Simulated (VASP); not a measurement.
Output of a VASP run:

File OUTCAR:
```


   1 f  =    7.576526 THz    47.604716 2PiTHz  252.725701 cm-1    31.333979 meV

   2 f  =    7.072190 THz    44.435883 2PiTHz  235.902879 cm-1    29.248216 meV

   3 f  =    7.072190 THz    44.435881 2PiTHz  235.902868 cm-1    29.248215 meV

   4 f  =    6.391581 THz    40.159487 2PiTHz  213.200189 cm-1    26.433443 meV

   5 f  =    5.936190 THz    37.298184 2PiTHz  198.009998 cm-1    24.550100 meV

   6 f  =    5.936190 THz    37.298182 2PiTHz  198.009987 cm-1    24.550098 meV

   7 f  =    5.836509 THz    36.671868 2PiTHz  194.684988 cm-1    24.137851 meV

   8 f  =    5.724895 THz    35.970577 2PiTHz  190.961949 cm-1    23.676253 meV

   9 f  =    5.485599 THz    34.467032 2PiTHz  182.979872 cm-1    22.686603 meV

  10 f  =    5.485598 THz    34.467030 2PiTHz  182.979860 cm-1    22.686601 meV

  11 f  =    4.347745 THz    27.317687 2PiTHz  145.025161 cm-1    17.980820 meV

  12 f  =    4.347744 THz    27.317683 2PiTHz  145.025141 cm-1    17.980818 meV

  13 f  =    3.944573 THz    24.784482 2PiTHz  131.576784 cm-1    16.313435 meV

  14 f  =    3.420173 THz    21.489581 2PiTHz  114.084691 cm-1    14.144693 meV

  15 f  =    3.420173 THz    21.489579 2PiTHz  114.084684 cm-1    14.144692 meV

  16 f/i=    0.002503 THz     0.015729 2PiTHz    0.083505 cm-1     0.010353 meV

  17 f/i=    0.013166 THz     0.082723 2PiTHz    0.439162 cm-1     0.054449 meV

  18 f/i=    0.013166 THz     0.082723 2PiTHz    0.439162 cm-1     0.054449 meV

 ELASTIC MODULI CONTR FROM IONIC RELAXATION (kBar)
 Direction    XX          YY          ZZ          XY          YZ          ZX
 --------------------------------------------------------------------------------
 XX        -113.6972    -58.2101   -128.2878      0.0000     41.2764     -0.0000
 YY         -58.2101   -113.6971   -128.2878      0.0000    -41.2763     -0.0000
 ZZ        -128.2878   -128.2878   -207.2334      0.0000      0.0001     -0.0000
 XY           0.0000      0.0000      0.0000    -27.8522     -0.0000     43.0316
 YZ          41.2764    -41.2763      0.0001     -0.0000    -73.9318      0.0000
 ZX          -0.0000     -0.0000     -0.0000     43.0316      0.0000    -81.6159
 --------------------------------------------------------------------------------
```
(Selected blocks of OUTCAR.)

POSCAR:
```
NiSe
1
    4.9729300000     2.8711220000     1.1053230000
   -4.9729300000     2.8711220000     1.1053230000
    0.0000000000    -5.7422450000     1.1053230000
Ni Se
3 3
Direct
  0.7374500000   0.9927950000   0.9927950000
  0.9927950000   0.7374500000   0.9927950000
  0.9927950000   0.9927950000   0.7374500000
  0.6141500000   0.2754100000   0.2754100000
  0.2754100000   0.6141500000   0.2754100000
  0.2754100000   0.2754100000   0.6141500000
```

Problem. Write an INCAR and KPOINTS that could have produced this output.

Solution. This is not unique; one that fits is the input of the run itself, LDA (Ceperley-Alder, Perdew-Zunger), plane waves, VASP's LDA PAW potentials (set 64).

**KPOINTS**
```
Automatic mesh
0
Gamma
5 5 5
0 0 0
```

**INCAR**
```
NELM = 100
PREC = Accurate
SIGMA = 0.136
LEPSILON = .False.
IBRION = 8
SYSTEM = NiSe
LASPH = .True.
ENCUT = 300   # plane-wave cut-off (eV)
LWAVE = .False.
LCHARG = .False.
LREAL = .False.   # projection in real space or not
ALGO = Normal   # blocked Davidson
ISMEAR = -1
LMAXMIX = 4
NSW = 1
ISIF = 2   # forces and stress, cell fixed
EDIFF = 1E-8
```

POTCAR, in this order: Ni Se (LDA.64 set). Program: vasp_std.

At this cut-off the stress carries a Pulay error, which pulls relaxed volumes low.

The structure comes from a computed database's NiSe entry (R3m); how it stands against other phases isn't given here. The cell was not relaxed at this level. The k-mesh is coarse (spacing up to 0.41 per Å, 2π included), so the numbers may not be converged in it. The run is one of a series of settings (EDIFF = 1E-8, IBRION = 8, LEPSILON = .FALSE., NSW = 1 against the base run), some of them coarse on purpose. The run is not spin-polarised, so no magnetic state was tried.
